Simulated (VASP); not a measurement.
# Ca2ZrN2 (Immm) in VASP: relaxation of cell and atoms with PBE

Aim: the relaxation of cell and atoms of Ca2ZrN2 with PBE.

Everything below comes from runs of VASP 6.6.1. Logs are shortened: lines on timing, memory, paths and dates and some standing lists are left out, and cuts for length are marked.

## Step 1: The crystal as given

The structure is orthorhombic, space group Immm (No. 71). The conventional cell has a = 4.028 Å, b = 5.287 Å, c = 7.744 Å, α = 90.00°, β = 90.00°, γ = 90.00°. Ca (site symmetry mm2) has 6 N at 2.77 to 2.78 Å and 4 Zr at 3.06 to 3.07 Å and 1 Ca at 3.10 Å as nearest neighbours. Zr (site symmetry mmm) has 4 N at 2.52 Å as nearest neighbours. Around N (site symmetry m2m) lie 1 N at 2.26 Å and 2 Zr at 2.52 Å.

The cell was built by a generator and needn't be a form met in nature.

## Step 2: Relaxation of cell and atoms, PBE

Contents of INCAR:

```
PREC = Normal
ENCUT = 520
EDIFF = 1E-4
ISMEAR = 0
SIGMA = 0.15
LREAL = F
LASPH = T
NELM = 60
ALGO = Fast
ISIF = 3
LWAVE = F
LCHARG = F
GGA = PE
IBRION = 2
NSW = 24
EDIFFG = -0.08
```

Contents of KPOINTS:

```
Automatic mesh
0
Gamma
  4 4 4
```

Contents of POSCAR:

```
Ca2ZrN2
1.0
   -2.0140293700      2.6435818700      3.8721179800
    2.0140293700     -2.6435818700      3.8721179800
    2.0140293700      2.6435818700     -3.8721179800
Ca Zr N
2 1 2
Direct
    0.6999737500      0.1999737500      0.5000000000
    0.3000262500      0.8000262500      0.5000000000
    0.0000000000      0.0000000000      0.0000000000
    0.2864271300      0.5000000000      0.7864271300
    0.7135728700      0.5000000000      0.2135728700
```

Potentials or basis: VASP PAW PBE potentials, release 64 (Ca_sv, Zr_sv, N).

On the command line:

```sh
> cat potpaw_PBE.64/Ca_sv/POTCAR potpaw_PBE.64/Zr_sv/POTCAR potpaw_PBE.64/N/POTCAR > POTCAR
> mpirun -np 1 vasp_std > vasp.out
```

OUTCAR:

```text
PREC = Normal
   ENCUT = 520
   EDIFF = 1E-4
   ISMEAR = 0
   LREAL = F
   LASPH = T
   NELM = 60
   ISIF = 3
   GGA = PE
   IBRION = 2
   NSW = 24
   EDIFFG = -0.08

 ion  position               nearest neighbor table
   1  0.700  0.200  0.500-   3 3.06   3 3.06   3 3.07   3 3.07   2 3.10
   2  0.300  0.800  0.500-   3 3.06   3 3.06   3 3.07   3 3.07   1 3.10
   3  0.000  0.000  0.000-   4 2.52   5 2.52   4 2.52   5 2.52   1 3.06   2 3.06   1 3.06   2 3.06
                             2 3.07   1 3.07   1 3.07   2 3.07
   4  0.286  0.500  0.786-   3 2.52   3 2.52
   5  0.714  0.500  0.214-   3 2.52   3 2.52

  LATTYP: Found a body centered orthorhombic cell.
 ALAT       =     4.0280587400
 B/A-ratio  =     1.3125835747
 C/A-ratio  =     1.9225727478

  Lattice vectors:

 A1 = (  -2.0140293700,   2.6435818700,   3.8721179800)
 A2 = (   2.0140293700,  -2.6435818700,   3.8721179800)
 A3 = (   2.0140293700,   2.6435818700,  -3.8721179800)

Analysis of symmetry for initial positions (statically):
=====================================================================
 Subroutine PRICEL returns:
 Original cell was already a primitive cell.

 Routine SETGRP: Setting up the symmetry group for a
 body centered orthorhombic supercell.

 Subroutine GETGRP returns: Found  8 space group operations
 (whereof  8 operations were pure point group operations)
 out of a pool of  8 trial point group operations.

The static configuration has the point symmetry D_2h.

Analysis of symmetry for dynamics (positions and initial velocities):
=====================================================================
 Subroutine PRICEL returns:
 Original cell was already a primitive cell.

 Routine SETGRP: Setting up the symmetry group for a
 body centered orthorhombic supercell.

 Subroutine GETGRP returns: Found  8 space group operations
 (whereof  8 operations were pure point group operations)
 out of a pool of  8 trial point group operations.

The dynamic configuration has the point symmetry D_2h.

 Subroutine INISYM returns: Found  8 space group operations
 (whereof  8 operations are pure point group operations),
 and found     1 'primitive' translations

----------------------------------------------------------------------------------------

                                     Primitive cell

  volume of cell :      82.4645

  direct lattice vectors                    reciprocal lattice vectors
[... 91 lines left out ...]
   NFREE  =      1    steps in history (QN), initial steepest desc. (CG)
   ISIF   =      3    stress and relaxation
   ISYM   =      2    0-nonsym 1-usesym 2-fastsym
   POTIM  = 0.5000    time-step for ionic-motion
   TEBEG  =    0.0;   TEEND  =   0.0 temperature during run
   PSTRESS=    0.0 pullay stress
   NELECT =      42.0000    total number of electrons
   NUPDOWN=      -1.0000    fix difference up-down
   EMIN   =  10.00;   EMAX   =-10.00  energy-range for DOS
   EFERMI =   0.00;   METHOD = LEGACY
   ISMEAR =     0;   SIGMA  =   0.15  broadening in eV -4-tet -1-fermi 0-gaus
   EFERMI_NEDOS =   21; number of points for ismear=-14 and -15
   IALGO  =     68    algorithm
   IMIX   =      4    mixing-type and parameters
     AMIX     =   0.40;   BMIX     =  1.00
     AMIX_MAG =   1.60;   BMIX_MAG =  1.00
  volume/ion in A,a.u.               =      16.49       111.30
  Fermi-wavevector in a.u.,A,eV,Ry     =   1.307381  2.470592 23.255696  1.709245
  Thomas-Fermi vector in A             =   2.438120
   LORBIT       =      0    0 simple, 1 ext, 2 COOP (PROOUT), +10 PAW based schemes
   GGA     = PE    functional components
   LHFCALC =     F    Hartree Fock is set to
   AEXX    =    0.0000 exact exchange contribution
   IVDW    =     0    specifies the selected vdW correction
   LEPSILON=     F    determine dielectric tensor
   LRPA    =     F    only Hartree local field effects (RPA)
 conjugate gradient relaxation of ions
 non-spin polarized calculation
 RMM-DIIS sequential band-by-band and
 Gauss-broadening in eV      SIGMA  =   0.15
  energy-cutoff  :      520.00
  volume of cell :       82.46
 maximum number of plane-waves:      2238
   NGX = 19   NGY = 19   NGZ = 19

--------------------------------------- Ionic step        1  -------------------------------------------

 number of electron      42.0000014 magnetization

 Free energy of the ion-electron system (eV)
  ---------------------------------------------------
  ext. energy  EPLUGINS =         0.00000000
  ---------------------------------------------------
  free energy    TOTEN  =       -28.15421893 eV

  energy without entropy =      -28.11954158  energy(sigma->0) =      -28.13688026

------------------------ aborting loop because EDIFF is reached ----------------------------------------

  FORCE on cell =-STRESS in cart. coord.  units (eV):
  Direction    XX          YY          ZZ          XY          YZ          ZX
  --------------------------------------------------------------------------------------
  -------------------------------------------------------------------------------------
  Total      -18.2813356      5.0520528      5.7637563      0.0000000      0.0000000      0.0000000
  in kB     -355.1823417     98.1547521    111.9822164      0.0000000      0.0000000      0.0000000
  external PRESSURE =     -48.3484577 kB  Pullay stress =       0.0000000 kB
[... 98 lines left out ...]
  FREE ENERGIE OF THE ION-ELECTRON SYSTEM (eV)
  ---------------------------------------------------
  free  energy   TOTEN  =       -31.5224675866 eV

  energy  without entropy=      -31.5019770565  energy(sigma->0) =      -31.51222232

[... ionic steps 4 to 13 ...]

--------------------------------------- Ionic step       14  -------------------------------------------

 number of electron      41.9999965 magnetization

------------------------ aborting loop because EDIFF is reached ----------------------------------------
[... 73 lines left out ...]
--------------------------------------- Ionic step       16  -------------------------------------------

 number of electron      41.9999970 magnetization

 Free energy of the ion-electron system (eV)
  ---------------------------------------------------
  ext. energy  EPLUGINS =         0.00000000
  ---------------------------------------------------
  free energy    TOTEN  =       -33.26658516 eV

  energy without entropy =      -33.26593096  energy(sigma->0) =      -33.26625806

 E-fermi :   5.7430     XC(G=0): -10.2391

 val. band max:        5.5141388483   @ k =   0.2500   0.2500   0.2500
 cond. band min:       5.9827365686   @ k =   0.2500   0.2500   0.2500
 fundamental gap:      0.4685977203
 Fermi energy:         5.7429827370

 k-point     1 :       0.0000    0.0000    0.0000
  band No.  band energies     occupation
      1     -42.8791      2.00000
      2     -35.3738      2.00000
      3     -35.2425      2.00000
      4     -21.1512      2.00000
      5     -21.0233      2.00000
      6     -20.6059      2.00000
[... 525 lines left out ...]
  FREE ENERGIE OF THE ION-ELECTRON SYSTEM (eV)
  ---------------------------------------------------
  free  energy   TOTEN  =       -33.2665851629 eV

  energy  without entropy=      -33.2659309593  energy(sigma->0) =      -33.26625806

 reached required accuracy - stopping structural energy minimisation
```

CONTCAR:

```text
Ca2ZrN2
   1.00000000000000
    -1.5890211391536753    3.0131156306783038    4.5571286088732839
     1.5890211391536753   -3.0131156306783038    4.5571286088732839
     1.5890211391536753    3.0131156306783038   -4.5571286088732839
  Ca              Zr              N
     2     1     2
Direct
     0.6524828452940220    0.1524828452940219    0.5000000000000000
     0.3475171547059782    0.8475171547059780    0.5000000000000000
     0.0000000000000000    0.0000000000000000    0.0000000000000000
     0.2494509630800198    0.5000000000000000    0.7494509630800201
     0.7505490369199799    0.5000000000000000    0.2505490369199802

  0.00000000E+00  0.00000000E+00  0.00000000E+00
  0.00000000E+00  0.00000000E+00  0.00000000E+00
  0.00000000E+00  0.00000000E+00  0.00000000E+00
  0.00000000E+00  0.00000000E+00  0.00000000E+00
  0.00000000E+00  0.00000000E+00  0.00000000E+00
```

Wall time 3 min (1 thread of Intel Xeon Platinum 8375C at 2.90GHz (Ice Lake), shared host); peak memory 0.19 GiB.

What came out:

| Item | Value |
| --- | --- |
| Free energy | -33.2666 eV |
| Relaxed volume | 17.46 Å³/atom |
| Relaxed cell | a = 5.690 Å, b = 5.690 Å, c = 5.690 Å, α = 147.56°, β = 116.05°, γ = 73.56° |
| Space group after relaxing (to 0.05 Å) | Immm (No. 71) |
| Energy gained by relaxing | 1022.5 meV/atom |
| Ionic steps | 16 |
| Pressure after relaxing | 0.2 GPa |
| Largest force after relaxing | 0.034 eV/Å |
| Band gap on the k mesh | 0.47 eV, direct |

Forces in eV/Å, atoms in the order of the input:
```
Ca   0.000  0.000 -0.034
Ca   0.000  0.000  0.034
Zr   0.000  0.000  0.000
N    0.000  0.008  0.000
N    0.000 -0.008  0.000
```

Stress tensor (GPa, compression positive):
```
0.05 0.00 0.00
0.00 0.27 0.00
0.00 0.00 0.17
```

The path:
| step | energy change (eV) | largest force (eV/Å) | pressure (GPa) | volume (Å³) |
| --- | --- | --- | --- | --- |
| 1 | 0.0000 | 2.4900 | -4.83 | 82.46 |
| 2 | -3.3303 | 2.3939 | 9.74 | 75.19 |
| 3 | -3.3682 | 2.6682 | 12.91 | 74.27 |
| 4 | -4.4979 | 2.1428 | 0.80 | 85.34 |
| 5 | -4.5035 | 2.0980 | 0.39 | 85.95 |
| 6 | -4.9041 | 0.7340 | -3.73 | 88.45 |
| 7 | -4.9044 | 0.6885 | -3.67 | 88.48 |
| 8 | -5.0208 | 0.8008 | 3.13 | 84.15 |
| 9 | -5.0268 | 0.6827 | 1.95 | 84.86 |
| 10 | -5.0932 | 0.1579 | 1.27 | 85.73 |
| 11 | -5.0945 | 0.0773 | 1.21 | 85.87 |
| 12 | -5.1094 | 0.1448 | -0.66 | 87.72 |
| 13 | -5.1097 | 0.1203 | -0.65 | 87.56 |
| 14 | -5.1097 | 0.1051 | -0.51 | 87.46 |
| 15 | -5.1115 | 0.0709 | 0.43 | 87.17 |
| 16 | -5.1124 | 0.0344 | 0.16 | 87.28 |

Final structure:
```cif
data_structure
_symmetry_space_group_name_H-M 'P 1'
_symmetry_Int_Tables_number 1
_cell_length_a 5.6896
_cell_length_b 5.6896
_cell_length_c 5.6896
_cell_angle_alpha 147.565
_cell_angle_beta 116.045
_cell_angle_gamma 73.556
_cell_volume 87.28
loop_
_atom_site_label
_atom_site_type_symbol
_atom_site_fract_x
_atom_site_fract_y
_atom_site_fract_z
_atom_site_occupancy
Ca1 Ca 0.65248 0.15248 0.50000 1
Ca2 Ca 0.34752 0.84752 0.50000 1
Zr1 Zr 0.00000 0.00000 0.00000 1
N1 N 0.24945 0.50000 0.74945 1
N2 N 0.75055 0.50000 0.25055 1
```

Caveat: the k mesh is coarse (spacing up to 0.49 Å⁻¹), so the values aren't converged; the relaxation stopped at a loose force limit of 0.08 eV/Å, so its end isn't a converged minimum. A k mesh can miss the band edges.
